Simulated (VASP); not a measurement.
Method: PBE GGA, VASP's PBE PAW potentials (set 64) (plane waves; VASP).

The input files of a VASP run:

KPOINTS:
```
Automatic mesh
0
Gamma
10 10 10
0 0 0
```

### INCAR
```
ALGO  =  Normal
EDIFF  =  1E-6
ENCUT  =  520
GGA  =  PE
ISIF  =  2
ISMEAR  =  -1
LASPH  =  .TRUE.
LCHARG  =  .FALSE.
LMAXMIX  =  4
LREAL  =  .FALSE.
LWAVE  =  .FALSE.
NELM  =  100
PREC  =  Accurate
SIGMA  =  0.3
SYSTEM  =  Li(CuP)2
```

File POSCAR:
```
Li(CuP)2
1
   -1.9254100000     1.9254100000     4.7325900000
    1.9254100000    -1.9254100000     4.7325900000
    1.9254100000     1.9254100000    -4.7325900000
Li Cu P
1 2 2
Direct
  0.0000000000   0.0000000000   0.0000000000
  0.7500000000   0.2500000000   0.5000000000
  0.2500000000   0.7500000000   0.5000000000
  0.6126600000   0.6126600000   0.0000000000
  0.3873400000   0.3873400000   0.0000000000
```

POTCAR, in this order: Li_sv Cu P (PBE.64 set). Program: vasp_std.

Output of the run:

File OUTCAR:
```
 ion  position               nearest neighbor table
   1  0.000  0.000  0.000-
   2  0.750  0.250  0.500-   5 2.32   4 2.32   5 2.32   4 2.32   3 2.72   3 2.72   3 2.72   3 2.72
  LATTYP: Found a body centered tetragonal cell.
 ALAT       =     3.8508200000
 C/A-ratio  =     2.4579647971
 Subroutine PRICEL returns:
 Original cell was already a primitive cell.
 Subroutine GETGRP returns: Found 16 space group operations
The static configuration has the point symmetry D_4h.
The dynamic configuration has the point symmetry D_4h.
 Subroutine INISYM returns: Found 16 space group operations
 Subroutine IBZKPT returns following result:
 Found    102 irreducible k-points:

 Following reciprocal coordinates:
            Coordinates               Weight
  0.000000  0.000000  0.000000      1.000000
  0.100000  0.000000 -0.000000      8.000000
  0.200000  0.000000 -0.000000      8.000000
  0.300000  0.000000  0.000000      8.000000
  0.400000  0.000000  0.000000      8.000000
  0.500000  0.000000  0.000000      4.000000
  0.100000  0.100000 -0.000000      8.000000
  0.200000  0.100000  0.000000     16.000000
  0.300000  0.100000  0.000000     16.000000
  0.400000  0.100000  0.000000     16.000000
  0.500000  0.100000  0.000000     16.000000
 -0.400000  0.100000  0.000000     16.000000
 -0.300000  0.100000 -0.000000     16.000000
 -0.200000  0.100000  0.000000     16.000000
 -0.100000  0.100000  0.000000      4.000000
  0.200000  0.200000 -0.000000      8.000000
  0.300000  0.200000  0.000000     16.000000
  0.400000  0.200000  0.000000     16.000000
  0.500000  0.200000  0.000000     16.000000
 -0.400000  0.200000 -0.000000     16.000000
 -0.300000  0.200000 -0.000000     16.000000
 -0.200000  0.200000  0.000000      4.000000
  0.300000  0.300000  0.000000      8.000000
...
```

File OSZICAR:
```
       N       E                     dE             d eps       ncg     rms          rms(c)
DAV:   1     0.240082958287E+03    0.24008E+03   -0.14827E+04  4284   0.207E+03
DAV:   2    -0.335425211168E+01   -0.24344E+03   -0.23775E+03  4284   0.384E+02
DAV:   3    -0.245549266139E+02   -0.21201E+02   -0.20605E+02  6179   0.132E+02
DAV:   4    -0.259009296181E+02   -0.13460E+01   -0.13328E+01  7964   0.299E+01
DAV:   5    -0.259303631115E+02   -0.29433E-01   -0.29357E-01  5913   0.403E+00    0.187E+01
DAV:   6    -0.278197237664E+02   -0.18894E+01   -0.97787E+01  5961   0.250E+02    0.154E+01
DAV:   7    -0.219447074221E+02    0.58750E+01   -0.21895E+01  5257   0.131E+02    0.573E+00
DAV:   8    -0.219288341412E+02    0.15873E-01   -0.39289E+00  6855   0.318E+01    0.237E+00
DAV:   9    -0.219255614968E+02    0.32726E-02   -0.24512E-01  5642   0.418E+00    0.448E-01
DAV:  10    -0.219262614974E+02   -0.70000E-03   -0.20352E-02  7825   0.138E+00    0.487E-01
DAV:  11    -0.219234325499E+02    0.28289E-02   -0.13655E-02  6854   0.338E+00    0.140E-01
DAV:  12    -0.219236577256E+02   -0.22518E-03   -0.31493E-03  5183   0.340E-01    0.633E-02
DAV:  13    -0.219236338782E+02    0.23847E-04   -0.21285E-04  6786   0.207E-01    0.684E-02
DAV:  14    -0.219235432439E+02    0.90634E-04   -0.25997E-04  7021   0.452E-01    0.295E-02
DAV:  15    -0.219235447262E+02   -0.14823E-05   -0.63515E-05  5868   0.493E-02    0.121E-02
DAV:  16    -0.219235437797E+02    0.94648E-06   -0.13405E-06  3653   0.280E-02
   1 F= -.21923544E+02 E0= -.21765995E+02  d E =-.315098E+00
```

**OUTCAR**
```
------------------------ aborting loop because EDIFF is reached ----------------------------------------
  FORCE on cell =-STRESS in cart. coord.  units (eV):
  Direction    XX          YY          ZZ          XY          YZ          ZX
  --------------------------------------------------------------------------------------
  Total        1.5915868      1.5915868      1.7027077      0.0000000      0.0000000      0.0000000
  in kB       36.3358723     36.3358723     38.8727596      0.0000000      0.0000000      0.0000000
  external PRESSURE =      37.1815014 kB  Pullay stress =       0.0000000 kB
  volume of cell :       70.18
      direct lattice vectors                 reciprocal lattice vectors
    -1.925410000  1.925410000  4.732590000     0.000000000  0.259684950  0.105650394
     1.925410000 -1.925410000  4.732590000     0.259684950  0.000000000  0.105650394
     1.925410000  1.925410000 -4.732590000     0.259684950  0.259684950  0.000000000
 POSITION                                       TOTAL-FORCE (eV/Angst)
 -----------------------------------------------------------------------------------
      0.00000      0.00000      0.00000         0.000000      0.000000      0.000000
      0.00000      1.92541      2.36630         0.000000      0.000000     -0.000000
      1.92541      0.00000      2.36630         0.000000      0.000000     -0.000000
      0.00000      0.00000      5.79894        -0.000000     -0.000000      0.032777
      0.00000      0.00000      3.66624         0.000000      0.000000     -0.032777
 -----------------------------------------------------------------------------------
    total drift:                               -0.000000     -0.000000      0.000000
  FREE ENERGIE OF THE ION-ELECTRON SYSTEM (eV)
  ---------------------------------------------------
  free  energy   TOTEN  =       -21.9235437797 eV

  energy  without entropy=      -21.6084458938  energy(sigma->0) =      -21.76599484
```
(Selected blocks of OUTCAR.)

The structure comes from a computed database's Cu2LiP2 entry (I4/mmm); how it stands against other phases isn't given here. The cell was not relaxed at this level. The run is one of a series of settings (ISMEAR = -1, SIGMA = 0.3 against the base run), some of them coarse on purpose. The electron count is odd and the run is not spin-polarised, which forces a metal.
